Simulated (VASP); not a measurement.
These are LDA (Ceperley-Alder, Perdew-Zunger), VASP's LDA PAW potentials (set 64) (plane waves; VASP) values and carry that method's errors.

VASP ran on this input.

File POSCAR:
```
Sr(CdP)2
1
    4.2625887379    -0.0000000000     0.0000000000
   -2.1312943689     3.6915100692    -0.0000000000
    0.0000000000     0.0000000000     7.0861540382
Sr Cd P
1 2 2
Direct
  0.0000000000   0.0000000000   0.0000000000
  0.3333330000   0.6666670000   0.6350901755
  0.6666670000   0.3333330000   0.3649098245
  0.6666670000   0.3333330000   0.7489338527
  0.3333330000   0.6666670000   0.2510661473
```

**KPOINTS**
```
Regular mesh
0
Gamma
 14 14 7
```

**INCAR**
```
SYSTEM = Sr(CdP)2
PREC = Accurate
ENCUT = 400
EDIFF = 1E-7
NELM = 100
ALGO = Normal
LREAL = .FALSE.
LASPH = .TRUE.
ISMEAR = 0
SIGMA = 0.01
LMAXMIX = 4
LWAVE = .FALSE.
LCHARG = .FALSE.
LOPTICS = .TRUE.
NBANDS = 78
NEDOS = 1001
CSHIFT = 0.1
```

POTCAR, in this order: Sr_sv Cd P (LDA.64 set). Program: vasp_std.

Output

File OUTCAR:
```
 ion  position               nearest neighbor table
   1  0.000  0.000  0.000-   4 3.04   5 3.04   5 3.04   4 3.04   4 3.04   5 3.04   2 3.57   3 3.57
                             2 3.57   3 3.57   2 3.57   3 3.57
   2  0.333  0.667  0.635-   4 2.59   4 2.59   4 2.59   5 2.72   3 3.12   3 3.12   3 3.12   1 3.57
                             1 3.57   1 3.57
   3  0.667  0.333  0.365-   5 2.59   5 2.59   5 2.59   4 2.72   2 3.12   2 3.12   2 3.12   1 3.57
                             1 3.57   1 3.57
   4  0.667  0.333  0.749-   2 2.59   2 2.59   2 2.59   3 2.72   1 3.04   1 3.04   1 3.04
   5  0.333  0.667  0.251-   3 2.59   3 2.59   3 2.59   2 2.72   1 3.04   1 3.04   1 3.04
  LATTYP: Found a hexagonal cell.
 ALAT       =     4.2625887379
 C/A-ratio  =     1.6624062216
 Subroutine PRICEL returns:
 Original cell was already a primitive cell.
 Subroutine GETGRP returns: Found 12 space group operations
The static configuration has the point symmetry D_3d.
The dynamic configuration has the point symmetry D_3d.
 Subroutine INISYM returns: Found 12 space group operations
 Subroutine IBZKPT returns following result:
 Found    144 irreducible k-points:

 Following reciprocal coordinates:
            Coordinates               Weight
  0.000000  0.000000  0.000000      1.000000
  0.071429  0.000000  0.000000      6.000000
  0.142857  0.000000  0.000000      6.000000
  0.214286  0.000000  0.000000      6.000000
  0.285714  0.000000  0.000000      6.000000
  0.357143  0.000000  0.000000      6.000000
  0.428571  0.000000  0.000000      6.000000
  0.500000  0.000000  0.000000      3.000000
  0.071429  0.071429  0.000000      6.000000
  0.142857  0.071429  0.000000     12.000000
  0.214286  0.071429  0.000000     12.000000
  0.285714  0.071429  0.000000     12.000000
  0.357143  0.071429  0.000000     12.000000
  0.428571  0.071429  0.000000     12.000000
  0.142857  0.142857  0.000000      6.000000
  0.214286  0.142857  0.000000     12.000000
  0.285714  0.142857  0.000000     12.000000
  0.357143  0.142857  0.000000     12.000000
  0.428571  0.142857  0.000000      6.000000
  0.214286  0.214286  0.000000      6.000000
  0.285714  0.214286  0.000000     12.000000
  0.357143  0.214286  0.000000     12.000000
  0.285714  0.285714  0.000000      6.000000
  0.357143  0.285714  0.000000      6.000000
  0.000000  0.000000  0.142857      2.000000
  0.071429  0.000000  0.142857      6.000000
  0.000000  0.071429  0.142857      6.000000
  0.142857  0.000000  0.142857      6.000000
  0.000000  0.142857  0.142857      6.000000
  0.214286  0.000000  0.142857      6.000000
  0.000000  0.214286  0.142857      6.000000
  0.285714  0.000000  0.142857      6.000000
  0.000000  0.285714  0.142857      6.000000
  0.357143  0.000000  0.142857      6.000000
  0.000000  0.357143  0.142857      6.000000
  0.428571  0.000000  0.142857      6.000000
  0.000000  0.428571  0.142857      6.000000
  0.500000  0.000000  0.142857      6.000000
  0.071429  0.071429  0.142857     12.000000
  0.142857  0.071429  0.142857     12.000000
   k-points           NKPTS =    144   k-points in BZ     NKDIM =    144   number of bands    NBANDS=     78
   number of dos      NEDOS =   1001   number of ions     NIONS =      5
   total plane-waves  NPLWV =  37632
   dimension x,y,z NGX =    28 NGY =   28 NGZ =   48
   dimension x,y,z NGXF=    56 NGYF=   56 NGZF=   96
   ions per type =               1   2   2
   PREC   = accura    normal or accurate (medium, high low for compatibility)
   ISTART =      0    job   : 0-new  1-cont  2-samecut
   ICHARG =      2    charge: 1-file 2-atom 10-const
   ISPIN  =      1    spin polarized calculation?
   LNONCOLLINEAR =      F non collinear calculations
   LSORBIT =      F    spin-orbit coupling
...
```

File OSZICAR:
```
       N       E                     dE             d eps       ncg     rms          rms(c)
DAV:   1     0.304513097154E+03    0.30451E+03   -0.14886E+04 22464   0.434E+02
DAV:   2    -0.377363892130E+01   -0.30829E+03   -0.26069E+03 25696   0.152E+02
DAV:   3    -0.216950950832E+02   -0.17921E+02   -0.17592E+02 26842   0.388E+01
DAV:   4    -0.219592385121E+02   -0.26414E+00   -0.26320E+00 28714   0.407E+00
DAV:   5    -0.219623006288E+02   -0.30621E-02   -0.30617E-02 26218   0.388E-01    0.238E+01
DAV:   6    -0.202341710442E+02    0.17281E+01   -0.13221E+00 27804   0.722E+00    0.149E+01
DAV:   7    -0.201472379395E+02    0.86933E-01   -0.30652E-01 26184   0.161E+00    0.382E+00
DAV:   8    -0.201374730474E+02    0.97649E-02   -0.30356E-02 25670   0.672E-01    0.678E-01
DAV:   9    -0.201362531429E+02    0.12199E-02   -0.25657E-03 28000   0.191E-01    0.185E-01
DAV:  10    -0.201362289210E+02    0.24222E-04   -0.22387E-04 28758   0.441E-02    0.827E-02
DAV:  11    -0.201362214330E+02    0.74880E-05   -0.23744E-05 31880   0.152E-02    0.283E-02
DAV:  12    -0.201362228978E+02   -0.14648E-05   -0.43253E-06 26830   0.560E-03    0.150E-02
DAV:  13    -0.201362233408E+02   -0.44293E-06   -0.31856E-07 25576   0.165E-03    0.280E-03
DAV:  14    -0.201362233618E+02   -0.21037E-07   -0.26290E-08 17032   0.400E-04
   1 F= -.20136223E+02 E0= -.20136223E+02  d E =-.135437E-17
 imaginary and real dielectric function
```

### OUTCAR
```
------------------------ aborting loop because EDIFF is reached ----------------------------------------
  FORCE on cell =-STRESS in cart. coord.  units (eV):
  Direction    XX          YY          ZZ          XY          YZ          ZX
  --------------------------------------------------------------------------------------
  Total        0.0755241      0.0755241      0.0770543      0.0000000     -0.0000000      0.0000000
  in kB        1.0851963      1.0851963      1.1071836      0.0000000     -0.0000000      0.0000000
  external PRESSURE =       1.0925254 kB  Pullay stress =       0.0000000 kB
  volume of cell :      111.50
      direct lattice vectors                 reciprocal lattice vectors
     4.262588738  0.000000000  0.000000000     0.234599222  0.135445926  0.000000000
    -2.131294369  3.691510069  0.000000000     0.000000000  0.270891852  0.000000000
     0.000000000  0.000000000  7.086154038     0.000000000  0.000000000  0.141120274
  FREE ENERGIE OF THE ION-ELECTRON SYSTEM (eV)
  ---------------------------------------------------
  free  energy   TOTEN  =       -20.1362233618 eV

  energy  without entropy=      -20.1362233618  energy(sigma->0) =      -20.13622336

 plasma frequency squared (from intraband transitions) (eV^2)
  --------------------------------------------------------------------------------------
       0.000       0.000       0.000
       0.000       0.000       0.000
      -0.000       0.000       0.000

 plasma frequency squared (from interband transitions, int dw w eps(2)(w)) (eV^2)
  --------------------------------------------------------------------------------------
     373.621       0.000       0.000       0.000       0.000       0.000
       0.000      -0.000     373.621       0.000      -0.000       0.000
       0.000      -0.000      -0.000      -0.000     374.704       0.000
```
(Selected blocks of OUTCAR.)

OUTCAR:
```
 val. band max:        3.7297376659   @ k =   0.0000   0.0000   0.0000

 cond. band min:       4.5650009461   @ k =   0.0000   0.0000   0.0000


 Fermi energy:         3.7839800137

 k-point     1 :       0.0000    0.0000    0.0000
  band No.  band energies     occupation
      1     -30.9794      2.00000
      2     -13.3066      2.00000
      3     -13.0806      2.00000
      4     -13.0806      2.00000
      5      -7.5165      2.00000
      6      -6.8638      2.00000
      7      -5.3424      2.00000
      8      -5.3424      2.00000
      9      -5.3123      2.00000
     10      -5.3123      2.00000
     11      -4.9177      2.00000
     12      -4.9177      2.00000
     13      -4.7518      2.00000
     14      -4.5507      2.00000
     15      -4.5507      2.00000
     16      -4.3720      2.00000
     17      -1.2744      2.00000
     18       2.4111      2.00000
     19       2.4111      2.00000
     20       3.5980      2.00000
     21       3.7297      2.00000
     22       3.7297      2.00000
     23       4.5650      0.00000
     24       4.7203      0.00000
     25       6.0403      0.00000
     26       6.5167      0.00000
     27       6.5168      0.00000
     28       7.7278      0.00000
     29       7.7278      0.00000
     30       8.4184      0.00000
     31       8.4185      0.00000
     32       9.8621      0.00000
     33      11.1934      0.00000
     34      12.6477      0.00000
     35      12.6477      0.00000
     36      12.7644      0.00000
     37      13.6629      0.00000
     38      13.7525      0.00000
     39      13.7525      0.00000
     40      13.9992      0.00000
     41      15.1123      0.00000
     42      15.1123      0.00000
     43      16.3163      0.00000
     44      16.3163      0.00000
     45      16.3777      0.00000
     46      20.0846      0.00000
     47      21.4786      0.00000
     48      21.4786      0.00000
     49      21.5099      0.00000
     50      21.7179      0.00000
     51      21.7180      0.00000
...
```

The dielectric response may not be converged in the k-mesh; for small gaps it tends to come out too large.

The structure comes from a computed database's Cd2SrP2 entry (P-3m1); how it stands against other phases isn't given here. It was relaxed first, which changed the volume by -7 %.
